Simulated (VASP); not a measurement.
The input files of a VASP run:

File KPOINTS:
```
Automatic mesh
0
Gamma
7 7 7
0 0 0
```

**INCAR**
```
SYSTEM = YN
PREC = Accurate
ENCUT = 520
EDIFF = 1E-6
NELM = 100
ALGO = Normal
LREAL = .FALSE.
LASPH = .TRUE.
ISMEAR = 0
SIGMA = 0.05
GGA = PE
LMAXMIX = 4
LWAVE = .FALSE.
LCHARG = .FALSE.
ISIF = 2
IBRION = 2
NSW = 2
EDIFFG = -0.01
```

**POSCAR**
```
YN
1
    0.0000000000     2.4400000000     2.4400000000
    2.4400000000     0.0000000000     2.4400000000
    2.4400000000     2.4400000000     0.0000000000
Y N
1 1
Direct
 -0.0143442623   0.0143442623   0.0348360656
  0.5000000000   0.5000000000   0.5000000000
```

POTCAR, in this order: Y_sv N (PBE.64 set). Program: vasp_std.

The run wrote:

**standard output**
```
 POSCAR found type information on POSCAR Y N
 POSCAR found :  2 types and       2 ions
 Reading from existing POTCAR
 Reading from existing POTCAR
 LDA part: xc-table for (Slater+PW92), standard interpolation
 POSCAR, INCAR and KPOINTS ok, starting setup
 WAVECAR not read
 entering main loop
       N       E                     dE             d eps       ncg     rms          rms(c)
DAV:   1     0.551621269953E+02    0.55162E+02   -0.86461E+03  2408   0.133E+03
DAV:   2    -0.184305031029E+02   -0.73593E+02   -0.67676E+02  3152   0.254E+02
DAV:   3    -0.217989336915E+02   -0.33684E+01   -0.33450E+01  3200   0.481E+01
DAV:   4    -0.219033410069E+02   -0.10441E+00   -0.10437E+00  3044   0.807E+00
DAV:   5    -0.219058011982E+02   -0.24602E-02   -0.24599E-02  3208   0.972E-01    0.324E+01
DAV:   6    -0.183781240696E+02    0.35277E+01   -0.18005E+01  2840   0.311E+01    0.328E+01
DAV:   7    -0.182255403123E+02    0.15258E+00   -0.13336E+00  3072   0.884E+00    0.240E+01
DAV:   8    -0.182187370796E+02    0.68032E-02   -0.27718E-01  2908   0.492E+00    0.783E+00
DAV:   9    -0.182062994069E+02    0.12438E-01   -0.53609E-02  3272   0.182E+00    0.748E-01
DAV:  10    -0.182063913998E+02   -0.91993E-04   -0.85627E-04  2808   0.299E-01    0.603E-01
DAV:  11    -0.182065369144E+02   -0.14551E-03   -0.83813E-04  2776   0.315E-01    0.815E-02
DAV:  12    -0.182065348006E+02    0.21138E-05   -0.68382E-05  2924   0.798E-02    0.107E-01
DAV:  13    -0.182065344444E+02    0.35616E-06   -0.42794E-06  3336   0.185E-02
   1 F= -.18206534E+02 E0= -.18206534E+02  d E =-.182065E+02
 curvature:   0.00 expect dE= 0.000E+00 dE for cont linesearch  0.000E+00
 trial: gam= 0.00000 g(F)=  0.954E-02 g(S)=  0.000E+00 ort = 0.000E+00 (trialstep = 0.100E+01)
 search vector abs. value=  0.954E-02
 bond charge predicted
       N       E                     dE             d eps       ncg     rms          rms(c)
DAV:   1    -0.182123045256E+02   -0.57697E-02   -0.12711E+00  2400   0.113E+01    0.869E-01
DAV:   2    -0.182143931865E+02   -0.20887E-02   -0.25978E-02  3144   0.152E+00    0.598E-01
DAV:   3    -0.182141887310E+02    0.20446E-03   -0.93685E-04  2720   0.322E-01    0.144E-01
DAV:   4    -0.182142065423E+02   -0.17811E-04   -0.12436E-04  3168   0.978E-02    0.256E-02
DAV:   5    -0.182141988170E+02    0.77254E-05   -0.19311E-05  2556   0.541E-02    0.510E-03
DAV:   6    -0.182141990189E+02   -0.20189E-06   -0.29445E-06  2732   0.156E-02
   2 F= -.18214199E+02 E0= -.18214199E+02  d E =-.766457E-02
 ZBRENT: can't locate minimum, use default step
 trial-energy change:   -0.007665  1 .order   -0.007735   -0.009538   -0.005932
 step:   4.0000(harm=  2.6451)  dis= 0.05860  next Energy=   -18.221492 (dE=-0.150E-01)
```

### OUTCAR
```
------------------------ aborting loop because EDIFF is reached ----------------------------------------
  FORCE on cell =-STRESS in cart. coord.  units (eV):
  Direction    XX          YY          ZZ          XY          YZ          ZX
  --------------------------------------------------------------------------------------
  Total        0.6984106      0.4520096      0.3788979     -0.0202259      0.0000000      0.0000000
  in kB       38.5142904     24.9263546     20.8945615     -1.1153705      0.0000000      0.0000000
  external PRESSURE =      28.1117355 kB  Pullay stress =       0.0000000 kB
  volume of cell :       29.05
      direct lattice vectors                 reciprocal lattice vectors
     0.000000000  2.440000000  2.440000000    -0.204918033  0.204918033  0.204918033
     2.440000000  0.000000000  2.440000000     0.204918033 -0.204918033  0.204918033
     2.440000000  2.440000000  0.000000000     0.204918033  0.204918033 -0.204918033
 POSITION                                       TOTAL-FORCE (eV/Angst)
 -----------------------------------------------------------------------------------
      0.10535      2.48607      2.44000        -0.186094     -0.061000      0.000000
      2.45465      2.44393      2.44000         0.186094      0.061000      0.000000
 -----------------------------------------------------------------------------------
    total drift:                                0.000427      0.000100      0.000000
  FREE ENERGIE OF THE ION-ELECTRON SYSTEM (eV)
  ---------------------------------------------------
  free  energy   TOTEN  =       -18.2141990189 eV

  energy  without entropy=      -18.2141990189  energy(sigma->0) =      -18.21419902
```
(Selected blocks of OUTCAR.)

**Question.** Read the log: what went wrong, and how is it fixed?

**Answer.** The cause: NSW is too small for the relaxation to finish. The run did not converge; its last values are not results. Against the sound run, the energy per atom (σ→0) rises by 0.004 eV/atom; the pressure rises by 0.27 GPa; the largest force rises by 0.191 eV/Å; the band gap rises by 0.15 eV. To mend it, set NSW = 40.

The mended run (PBE GGA, plane waves, VASP's PBE PAW potentials (set 64)) converges, and its OSZICAR ends with
```
   7 F= -.18221303E+02 E0= -.18221303E+02  d E =-.695579E-04
```

The compound is YN in the rock salt structure. In the starting cell atoms are displaced from their ideal sites.
